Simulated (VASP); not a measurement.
Here is the system:

```
CELL_PARAMETERS angstrom
      4.07530     0.00000     0.00000
      0.00000     4.07530     0.00000
      0.00000     0.00000     5.83725
ATOMIC_POSITIONS crystal
  Zn 0.50000 0.50000 0.50000
  Cd 0.00000 0.00000 0.00000
  Se 0.00000 0.50000 0.72610
  Se 0.50000 0.00000 0.27390
```

Calculation: LDA (Ceperley-Alder, Perdew-Zunger), VASP's LDA PAW potentials (set 64) (plane waves; VASP 6.6.1). Run with 400 eV cut-off, 6×6×4 Γ-centred mesh, Gaussian smearing of 0.010 eV, potentials Zn Cd Se.

The dielectric response may not be converged in the k-mesh; for small gaps it tends to come out too large.

Task: The job: ZnCdSe₂ (space group P-4m2), 4 atoms, LDA, DFPT for ε and Born charges (ions fixed, no phonon modes), 400 eV, 6×6×4 Γ-centred mesh. Roughly how much core time does it take on a busy server core?

Result: About 6 core-minutes (one run on a shared machine, a rough figure). It had 30 irreducible k-points, 22 bands, up to 1781 plane waves and 151 electronic steps.

The structure comes from a computed database's ZnCdSe2 entry (P-4m2); how it stands against other phases isn't given here. It was relaxed first, which changed the volume by -6 %.
